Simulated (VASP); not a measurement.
Method: PBEsol GGA, VASP's PBE PAW potentials (set 64) (plane waves; VASP 6.6.1).

A VASP calculation is set up with these files.

INCAR:
```
! general
SYSTEM   =  Cs2PdCl4
PREC     =  Accurate
ENCUT    =  300
LREAL    =  F
LASPH    =  T

! electronic loop
EDIFF    =  1E-6
NELM     =  100
ALGO     =  Normal
LMAXMIX  =  4

! smearing
ISMEAR   =  0
SIGMA    =  0.05

! functional
GGA      =  PS

! ions
ISIF     =  2

! output
LWAVE    =  F
LCHARG   =  F
```

### POSCAR
```
Cs2PdCl4
1
    7.2578430000     0.0000000000     0.0000000000
    0.0000000000     7.2578430000     0.0000000000
    0.0000000000     0.0000000000     4.5795330000
Cs Pd Cl
2 1 4
Direct
  0.0000000000   0.5000000000   0.5000000000
  0.5000000000   0.0000000000   0.5000000000
  0.0000000000   0.0000000000   0.0000000000
  0.2210000000   0.2210000000   0.0000000000
  0.7790000000   0.2210000000   0.0000000000
  0.7790000000   0.7790000000   0.0000000000
  0.2210000000   0.7790000000   0.0000000000
```

KPOINTS:
```
K-points
0
gamma
 3 3 5
```

POTCAR, in this order: Cs_sv Pd Cl (PBE.64 set). Program: vasp_std.

The run wrote:

### OSZICAR
```
       N       E                     dE             d eps       ncg     rms          rms(c)
DAV:   1     0.329608308876E+03    0.32961E+03   -0.18089E+04   602   0.921E+02
DAV:   2     0.894592668231E+00   -0.32871E+03   -0.32200E+03   789   0.226E+02
DAV:   3    -0.265374705916E+02   -0.27432E+02   -0.27317E+02   707   0.769E+01
DAV:   4    -0.269739050271E+02   -0.43643E+00   -0.43619E+00   740   0.110E+01
DAV:   5    -0.269835098843E+02   -0.96049E-02   -0.96034E-02   756   0.151E+00    0.143E+01
DAV:   6    -0.258752452746E+02    0.11083E+01   -0.56077E+00   608   0.147E+01    0.870E+00
DAV:   7    -0.257044663209E+02    0.17078E+00   -0.13567E+00   631   0.829E+00    0.486E+00
DAV:   8    -0.256810346050E+02    0.23432E-01   -0.17044E-01   726   0.199E+00    0.885E-01
DAV:   9    -0.256863683132E+02   -0.53337E-02   -0.25888E-02   674   0.111E+00    0.309E-01
DAV:  10    -0.256950248119E+02   -0.86565E-02   -0.75024E-03   620   0.494E-01    0.138E-01
DAV:  11    -0.256975748841E+02   -0.25501E-02   -0.10395E-03   681   0.149E-01    0.625E-02
DAV:  12    -0.256987855451E+02   -0.12107E-02   -0.91631E-04   602   0.129E-01    0.404E-02
DAV:  13    -0.256988021464E+02   -0.16601E-04   -0.46705E-05   721   0.360E-02    0.121E-02
DAV:  14    -0.256988133865E+02   -0.11240E-04   -0.14657E-05   663   0.225E-02    0.303E-03
DAV:  15    -0.256988140610E+02   -0.67444E-06   -0.95565E-07   491   0.650E-03
   1 F= -.25698814E+02 E0= -.25698814E+02  d E =-.936677E-14
```

**OUTCAR**
```
------------------------ aborting loop because EDIFF is reached ----------------------------------------
  FORCE on cell =-STRESS in cart. coord.  units (eV):
  Direction    XX          YY          ZZ          XY          YZ          ZX
  --------------------------------------------------------------------------------------
  Total        1.7985164      1.7985164      0.4710468      0.0000000      0.0000000     -0.0000000
  in kB       11.9450689     11.9450689      3.1285153      0.0000000      0.0000000     -0.0000000
  external PRESSURE =       9.0062177 kB  Pullay stress =       0.0000000 kB
  volume of cell :      241.23
      direct lattice vectors                 reciprocal lattice vectors
     7.257843000  0.000000000  0.000000000     0.137781983  0.000000000  0.000000000
     0.000000000  7.257843000  0.000000000     0.000000000  0.137781983  0.000000000
     0.000000000  0.000000000  4.579533000     0.000000000  0.000000000  0.218362877
 POSITION                                       TOTAL-FORCE (eV/Angst)
 -----------------------------------------------------------------------------------
      0.00000      3.62892      2.28977        -0.000000      0.000000     -0.000000
      3.62892      0.00000      2.28977        -0.000000      0.000000     -0.000000
      0.00000      0.00000      0.00000        -0.000000      0.000000     -0.000000
      1.60398      1.60398      0.00000         0.219225      0.219225     -0.000000
      5.65386      1.60398      0.00000        -0.219225      0.219225      0.000000
      5.65386      5.65386      0.00000        -0.219225     -0.219225      0.000000
      1.60398      5.65386      0.00000         0.219225     -0.219225     -0.000000
 -----------------------------------------------------------------------------------
    total drift:                                0.000000      0.000000      0.000000
  FREE ENERGIE OF THE ION-ELECTRON SYSTEM (eV)
  ---------------------------------------------------
  free  energy   TOTEN  =       -25.6988140610 eV

  energy  without entropy=      -25.6988140610  energy(sigma->0) =      -25.69881406
```
(Selected blocks of OUTCAR.)

At this cut-off the stress carries a Pulay error, which pulls relaxed volumes low.

The structure comes from a measured Cs2PdCl4 entry of the Crystallography Open Database, whose conditions weren't checked. The cell was scaled from that entry's, so it is not the measured one, and it was not relaxed at this level. The stress and forces reflect this.
